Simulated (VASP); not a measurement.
# Si (a cell with a defect) in VASP: relaxation of the atoms with PBE

Aim: the relaxation of the atoms of Si (a cell with a defect) with PBE.

All numbers are computed with VASP 6.6.1; they aren't measurements. Logs are shortened: lines on timing, memory, paths and dates and some standing lists are left out, and cuts for length are marked.

## Step 1: The cell of the first run

The cell holds a defect, 17 atoms: a = 7.679 Å, b = 7.679 Å, c = 7.679 Å, α = 60.00°, β = 60.00°, γ = 60.00°.

## Step 2: Relaxation of the atoms, PBE

The input, INCAR:

```
SYSTEM = Si
PREC     = Accurate       ! precision mode
ENCUT    = 520            ! plane-wave cutoff, eV
EDIFF    = 1E-7           ! SCF threshold, eV
ISMEAR   = -1             ! smearing method
SIGMA    = 0.02           ! smearing width, eV
LREAL    = Auto         
LASPH    = .TRUE.         ! aspherical terms in the spheres
NELM     = 80             ! most SCF steps
ALGO     = Normal         ! electronic algorithm
ISIF     = 2              ! what is computed and relaxed
LWAVE    = .FALSE.        ! write WAVECAR
LCHARG   = .FALSE.        ! write CHGCAR
GGA      = PE             ! functional
IBRION   = 2              ! ionic algorithm
NSW      = 80             ! ionic steps
EDIFFG   = -0.03          ! ionic threshold
```

The input, KPOINTS:

```
regular mesh
0
G
  2 2 2
  0 0 0
```

The input, POSCAR:

```
Si
1.0
    0.0000000000      5.4300000000      5.4300000000
    5.4300000000      0.0000000000      5.4300000000
    5.4300000000      5.4300000000      0.0000000000
Si
17
Direct
    0.0000000000      0.0000000000      0.0000000000
    0.1250000000      0.1250000000      0.1250000000
    0.0000000000      0.0000000000      0.5000000000
    0.1250000000      0.1250000000      0.6250000000
    0.0000000000      0.5000000000      0.0000000000
    0.1250000000      0.6250000000      0.1250000000
    0.0000000000      0.5000000000      0.5000000000
    0.1250000000      0.6250000000      0.6250000000
    0.5000000000      0.0000000000      0.0000000000
    0.6250000000      0.1250000000      0.1250000000
    0.5000000000      0.0000000000      0.5000000000
    0.6250000000      0.1250000000      0.6250000000
    0.5000000000      0.5000000000      0.0000000000
    0.6250000000      0.6250000000      0.1250000000
    0.5000000000      0.5000000000      0.5000000000
    0.6250000000      0.6250000000      0.6250000000
    0.8149859400      0.8112210400      0.3199046300
```

Potentials or basis: VASP PAW PBE potentials, release 64 (Si).

Started as:

```
$ cat potpaw_PBE.64/Si/POTCAR > POTCAR
$ mpirun -np 1 vasp_std > vasp.out
```

OUTCAR:

```text
SYSTEM = Si
   PREC = Accurate
   ENCUT = 520
   EDIFF = 1E-7
   ISMEAR = -1
   LREAL = Auto
   LASPH = .TRUE.
   NELM = 80
   ISIF = 2
   GGA = PE
   IBRION = 2
   NSW = 80
   EDIFFG = -0.03

 ion  position               nearest neighbor table
   1  0.000  0.000  0.000-  17 2.27   4 2.35   6 2.35  10 2.35   2 2.35
   2  0.125  0.125  0.125-   1 2.35   3 2.35   5 2.35   9 2.35
   3  0.000  0.000  0.500-   2 2.35   4 2.35   8 2.35  12 2.35
   4  0.125  0.125  0.625-   1 2.35   3 2.35   7 2.35  11 2.35
   5  0.000  0.500  0.000-   2 2.35   6 2.35   8 2.35  14 2.35
   6  0.125  0.625  0.125-  17 2.26   5 2.35   7 2.35  13 2.35   1 2.35
   7  0.000  0.500  0.500-  17 2.22   6 2.35   8 2.35  16 2.35   4 2.35
   8  0.125  0.625  0.625-   3 2.35   5 2.35   7 2.35  15 2.35
   9  0.500  0.000  0.000-   2 2.35  10 2.35  12 2.35  14 2.35
  10  0.625  0.125  0.125-  17 2.29   9 2.35  11 2.35  13 2.35   1 2.35
  11  0.500  0.000  0.500-  17 2.24  10 2.35  12 2.35  16 2.35   4 2.35
  12  0.625  0.125  0.625-   3 2.35   9 2.35  11 2.35  15 2.35
  13  0.500  0.500  0.000-   6 2.35  10 2.35  14 2.35  16 2.35
  14  0.625  0.625  0.125-   5 2.35   9 2.35  13 2.35  15 2.35
  15  0.500  0.500  0.500-   8 2.35  12 2.35  14 2.35  16 2.35
  16  0.625  0.625  0.625-  17 2.23  11 2.35  13 2.35  15 2.35   7 2.35
  17  0.815  0.811  0.320-   7 2.22  16 2.23  11 2.24   6 2.26   1 2.27  10 2.29

  LATTYP: Found a face centered cubic cell.
 ALAT       =    10.8600000000

  Lattice vectors:

 A1 = (   0.0000000000,   5.4300000000,   5.4300000000)
 A2 = (   5.4300000000,   0.0000000000,   5.4300000000)
 A3 = (   5.4300000000,   5.4300000000,   0.0000000000)

Analysis of symmetry for initial positions (statically):
=====================================================================
 Subroutine PRICEL returns:
 Original cell was already a primitive cell.

 Routine SETGRP: Setting up the symmetry group for a
 face centered cubic supercell.

 Subroutine GETGRP returns: Found  1 space group operations
 (whereof  1 operations were pure point group operations)
 out of a pool of 48 trial point group operations.

The static configuration has the point symmetry C_1 .

Analysis of symmetry for dynamics (positions and initial velocities):
=====================================================================
 Subroutine PRICEL returns:
 Original cell was already a primitive cell.

 Routine SETGRP: Setting up the symmetry group for a
 face centered cubic supercell.

 Subroutine GETGRP returns: Found  1 space group operations
 (whereof  1 operations were pure point group operations)
 out of a pool of 48 trial point group operations.

The dynamic configuration has the point symmetry C_1 .

 Subroutine INISYM returns: Found  1 space group operations
 (whereof  1 operations are pure point group operations),
 and found     1 'primitive' translations

----------------------------------------------------------------------------------------

                                     Primitive cell

  volume of cell :     320.2060

  direct lattice vectors                    reciprocal lattice vectors
     0.000000000  5.430000000  5.430000000    -0.092081031  0.092081031  0.092081031
     5.430000000  0.000000000  5.430000000     0.092081031 -0.092081031  0.092081031
     5.430000000  5.430000000  0.000000000     0.092081031  0.092081031 -0.092081031

  length of vectors
     7.679179644  7.679179644  7.679179644     0.159489025  0.159489025  0.159489025

  position of ions in fractional coordinates (direct lattice)
     0.000000000  0.000000000  0.000000000
     0.125000000  0.125000000  0.125000000
     0.000000000  0.000000000  0.500000000
     0.125000000  0.125000000  0.625000000
     0.000000000  0.500000000  0.000000000
     0.125000000  0.625000000  0.125000000
[... 9 lines left out ...]
     0.625000000  0.625000000  0.625000000
     0.814985940  0.811221040  0.319904630

  ion indices of the primitive-cell ions
   primitive index   ion index
                 1           1
                 2           2
                 3           3
                 4           4
                 5           5
                 6           6
[... 9 lines left out ...]
                16          16
                17          17

----------------------------------------------------------------------------------------

 KPOINTS: regular mesh

Automatic generation of k-mesh.
 Grid dimensions read from file:
 generate k-points for:    2    2    2

 Generating k-lattice:

  Cartesian coordinates                     Fractional coordinates (reciprocal lattice)
    -0.046040516  0.046040516  0.046040516     0.500000000  0.000000000  0.000000000
     0.046040516 -0.046040516  0.046040516     0.000000000  0.500000000  0.000000000
     0.046040516  0.046040516 -0.046040516     0.000000000  0.000000000  0.500000000

  Length of vectors
     0.079744512  0.079744512  0.079744512

  Shift w.r.t. Gamma in fractional coordinates (k-lattice)
     0.000000000  0.000000000  0.000000000

 Subroutine IBZKPT returns following result:
 ===========================================

 Found      8 irreducible k-points:

 Following reciprocal coordinates:
            Coordinates               Weight
  0.000000  0.000000  0.000000      1.000000
  0.500000  0.000000  0.000000      1.000000
  0.000000  0.500000  0.000000      1.000000
  0.000000  0.000000  0.500000      1.000000
  0.500000  0.500000  0.500000      1.000000
  0.500000  0.500000  0.000000      1.000000
  0.000000  0.500000  0.500000      1.000000
  0.500000  0.000000  0.500000      1.000000
   k-points           NKPTS =      8   k-points in BZ     NKDIM =      8   number of bands    NBANDS=     43
   number of dos      NEDOS =    301   number of ions     NIONS =     17
   total plane-waves  NPLWV = 216000
   dimension x,y,z NGX =    60 NGY =   60 NGZ =   60
   dimension x,y,z NGXF=   120 NGYF=  120 NGZF=  120
   ions per type =              17
   NGX,Y,Z   is equivalent  to a cutoff of  12.99, 12.99, 12.99 a.u.
   NGXF,Y,Z  is equivalent  to a cutoff of  25.98, 25.98, 25.98 a.u.
 SYSTEM =  Si
   PREC   = accura    normal or accurate (medium, high low for compatibility)
   ISTART =      0    job   : 0-new  1-cont  2-samecut
   ICHARG =      2    charge: 1-file 2-atom 10-const
   ISPIN  =      1    spin polarized calculation?
   LNONCOLLINEAR =      F non collinear calculations
   LSORBIT =      F    spin-orbit coupling
   LASPH  =      T    aspherical Exc in radial PAW
   ENCUT  =  520.0 eV  38.22 Ry    6.18 a.u.  14.28 14.28 14.28*2*pi/ulx,y,z
   NELM   =     80;   NELMIN=  2; NELMDL= -5     # of ELM steps
   EDIFF  = 0.1E-06   stopping-criterion for ELM
   LREAL  =      T    real-space projection
   EDIFFG = -.3E-01   stopping-criterion for IOM
   NSW    =     80    number of steps for IOM
   IBRION =      2    ionic relax: 0-MD 1-quasi-New 2-CG
   NFREE  =      1    steps in history (QN), initial steepest desc. (CG)
   ISIF   =      2    stress and relaxation
   ISYM   =      2    0-nonsym 1-usesym 2-fastsym
   POTIM  = 0.5000    time-step for ionic-motion
   TEBEG  =    0.0;   TEEND  =   0.0 temperature during run
   PSTRESS=    0.0 pullay stress
   NELECT =      68.0000    total number of electrons
   NUPDOWN=      -1.0000    fix difference up-down
   EMIN   =  10.00;   EMAX   =-10.00  energy-range for DOS
   EFERMI =   0.00;   METHOD = LEGACY
   ISMEAR =    -1;   SIGMA  =   0.02  broadening in eV -4-tet -1-fermi 0-gaus
   EFERMI_NEDOS =   21; number of points for ismear=-14 and -15
   IALGO  =     38    algorithm
   IMIX   =      4    mixing-type and parameters
     AMIX     =   0.40;   BMIX     =  1.00
     AMIX_MAG =   1.60;   BMIX_MAG =  1.00
  volume/ion in A,a.u.               =      18.84       127.11
  Fermi-wavevector in a.u.,A,eV,Ry     =   0.976715  1.845724 12.979587  0.953973
  Thomas-Fermi vector in A             =   2.107356
   LORBIT       =      0    0 simple, 1 ext, 2 COOP (PROOUT), +10 PAW based schemes
   GGA     = PE    functional components
   LHFCALC =     F    Hartree Fock is set to
   AEXX    =    0.0000 exact exchange contribution
   IVDW    =     0    specifies the selected vdW correction
   LEPSILON=     F    determine dielectric tensor
   LRPA    =     F    only Hartree local field effects (RPA)
 conjugate gradient relaxation of ions
 non-spin polarized calculation
  energy-cutoff  :      520.00
  volume of cell :      320.21
 maximum number of plane-waves:      8646
 NGX is ok and might be reduce to    60
   NGX = 29   NGY = 29   NGZ = 29

--------------------------------------- Ionic step        1  -------------------------------------------

 number of electron      68.0000003 magnetization

 Free energy of the ion-electron system (eV)
  ---------------------------------------------------
  ext. energy  EPLUGINS =         0.00000000
  ---------------------------------------------------
  free energy    TOTEN  =       -86.72492471 eV

  energy without entropy =      -86.71418675  energy(sigma->0) =      -86.71955573

------------------------ aborting loop because EDIFF is reached ----------------------------------------

  FORCE on cell =-STRESS in cart. coord.  units (eV):
  Direction    XX          YY          ZZ          XY          YZ          ZX
  --------------------------------------------------------------------------------------
  -------------------------------------------------------------------------------------
  Total       15.1380204     15.1207669     15.2220293     -4.2453114     -4.2344489     -4.2361261
  in kB       75.7443399     75.6580107     76.1646853    -21.2417672    -21.1874159    -21.1958082
  external PRESSURE =      75.8556786 kB  Pullay stress =       0.0000000 kB
[... 134 lines left out ...]
  FREE ENERGIE OF THE ION-ELECTRON SYSTEM (eV)
  ---------------------------------------------------
  free  energy   TOTEN  =       -87.4191893271 eV

  energy  without entropy=      -87.4121392396  energy(sigma->0) =      -87.41566428

[... ionic steps 4 to 16 ...]

--------------------------------------- Ionic step       17  -------------------------------------------

 number of electron      68.0000000 magnetization

------------------------ aborting loop because EDIFF is reached ----------------------------------------

  FORCE on cell =-STRESS in cart. coord.  units (eV):
  Direction    XX          YY          ZZ          XY          YZ          ZX
  --------------------------------------------------------------------------------------
  -------------------------------------------------------------------------------------
  Total        9.6487248      9.6464030      9.6542791     -0.8862890     -0.9022676     -0.9046482
  in kB       48.2781943     48.2665770     48.3059856     -4.4346203     -4.5145708     -4.5264822
  external PRESSURE =      48.2835857 kB  Pullay stress =       0.0000000 kB
[... 87 lines left out ...]
  energy  without entropy=      -87.6758146879  energy(sigma->0) =      -87.68012544

--------------------------------------- Ionic step       19  -------------------------------------------

 number of electron      68.0000000 magnetization

 Free energy of the ion-electron system (eV)
  ---------------------------------------------------
  ext. energy  EPLUGINS =         0.00000000
  ---------------------------------------------------
  free energy    TOTEN  =       -87.68492011 eV

  energy without entropy =      -87.67659443  energy(sigma->0) =      -87.68075727

 E-fermi :   6.7199     XC(G=0):  -9.6903

 val. band max:        6.7113531374   @ k =   0.5000   0.5000   0.5000
 cond. band min:       6.7475862821   @ k =   0.0000   0.0000   0.0000
 fundamental gap:      0.0362331447
 Fermi energy:         6.7199111475

 k-point     1 :       0.0000    0.0000    0.0000
  band No.  band energies     occupation
      1      -6.2169      2.00000
      2      -3.8959      2.00000
      3      -3.6332      2.00000
      4      -3.6330      2.00000
      5      -3.3848      2.00000
      6      -2.5301      2.00000
[... 401 lines left out ...]
  FREE ENERGIE OF THE ION-ELECTRON SYSTEM (eV)
  ---------------------------------------------------
  free  energy   TOTEN  =       -87.6849201110 eV

  energy  without entropy=      -87.6765944301  energy(sigma->0) =      -87.68075727

 reached required accuracy - stopping structural energy minimisation
```

It took 49 min on 1 thread of Oxide Virtual Turin-like, shared host; peak memory 0.5 GiB.

Results:

- Free energy: -87.6849 eV
- Energy gained by relaxing: 56.5 meV/atom
- Ionic steps: 19
- Pressure after relaxing: 4.8 GPa
- Largest force after relaxing: 0.026 eV/Å
- Band gap on the k mesh: 0.04 eV

Forces on the atoms (eV/Å):
```
Si  -0.012 -0.012 -0.016
Si  -0.004 -0.008  0.000
Si  -0.002 -0.002 -0.001
Si  -0.008 -0.015 -0.003
Si   0.004  0.005  0.010
Si   0.009  0.012  0.010
Si  -0.008 -0.009 -0.010
Si  -0.019  0.002 -0.013
Si   0.004  0.006  0.006
Si   0.010  0.013  0.011
Si  -0.010 -0.008 -0.011
Si   0.001 -0.016 -0.007
Si   0.003 -0.002  0.012
Si  -0.007 -0.008 -0.004
Si   0.015  0.012  0.000
Si   0.010  0.011  0.007
Si   0.014  0.018  0.011
```

Stress tensor (GPa, compression positive):
```
 4.81 -0.43 -0.44
-0.43  4.81 -0.43
-0.44 -0.43  4.81
```

The path:
| step | energy change (eV) | largest force (eV/Å) | pressure (GPa) |
| --- | --- | --- | --- |
| 1 | 0.0000 | 2.4822 | 7.59 |
| 2 | -0.6942 | 0.7228 | 6.27 |
| 3 | -0.6943 | 0.7246 | 6.26 |
| 4 | -0.7666 | 0.4322 | 6.12 |
| 5 | -0.7737 | 0.4280 | 6.07 |
| 6 | -0.8034 | 0.2444 | 6.00 |
| 7 | -0.8088 | 0.2971 | 5.96 |
| 8 | -0.8387 | 0.2459 | 5.88 |
| 9 | -0.8966 | 0.3128 | 5.63 |
| 10 | -0.8797 | 0.6865 | 5.04 |
| 11 | -0.9098 | 0.4773 | 5.40 |
| 12 | -0.9302 | 0.3854 | 5.26 |
| 13 | -0.9549 | 0.1281 | 4.88 |
| 14 | -0.9549 | 0.1135 | 4.86 |
| 15 | -0.9566 | 0.0761 | 4.85 |
| 16 | -0.9573 | 0.0992 | 4.83 |
| 17 | -0.9584 | 0.0694 | 4.83 |
| 18 | -0.9595 | 0.0443 | 4.81 |
| 19 | -0.9600 | 0.0256 | 4.81 |

Final structure:
```
CELL_PARAMETERS angstrom
0.00000 5.43000 5.43000
5.43000 0.00000 5.43000
5.43000 5.43000 0.00000
ATOMIC_POSITIONS crystal
Si 0.01097 0.01078 0.97383
Si 0.12777 0.12750 0.11206
Si 0.98044 0.98023 0.48073
Si 0.10676 0.10637 0.60711
Si 0.01168 0.49877 0.99934
Si 0.14774 0.61652 0.11700
Si 0.01089 0.47332 0.51123
Si 0.12767 0.61166 0.62803
Si 0.49901 0.01149 0.99931
Si 0.61670 0.14757 0.11697
Si 0.47358 0.01068 0.51121
Si 0.61183 0.12745 0.62805
Si 0.51628 0.51604 0.01675
Si 0.64194 0.64174 0.14219
Si 0.49904 0.49880 0.51186
Si 0.61670 0.61649 0.64807
Si 0.81596 0.81581 0.31616
```

Caveat: the k points lie up to 0.50 Å⁻¹ apart; semilocal functionals underestimate gaps.
